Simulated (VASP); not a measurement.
Shape and ions are relaxed at each volume.

Here is the system:

```xyz
6
Lattice="5.0320 0.0000 0.0000 0.0000 5.0320 0.0000 0.0000 0.0000 3.3716" Properties=species:S:1:pos:R:3 pbc="T T T"
Mn     0.0000     0.0000     0.0000
Mn     2.5160     2.5160     1.6858
F      1.5312     1.5312     0.0000
F      4.0472     0.9848     1.6858
F      0.9848     4.0472     1.6858
F      3.5008     3.5008     0.0000
```
Starting moments (μB, in the order of the record's atoms Mn Mn F F F F): 4.6 -4.6 0.0 0.0 0.0 0.0.

All values below come from RPBE GGA, VASP's PBE PAW potentials (set 64) (plane waves; VASP 6.6.1). Numerical set-up: 520 eV cut-off, 5×5×7 Γ-centred mesh, Gaussian smearing of 0.050 eV, potentials Mn_pv F.

Q: Give the energy at these volumes per atom, relative to the lowest: 13.31, 13.74, 14.16, 14.59, 15.01 Å³.

A: 15.0, 4.0, 0.0, 1.9, 8.4 meV/atom. A third-order Birch-Murnaghan fit gives B0 = 70.9 GPa and B0′ = 5.6.

The compound is MnF2 in the rutile structure. It was relaxed first, which changed the volume by +9 %.
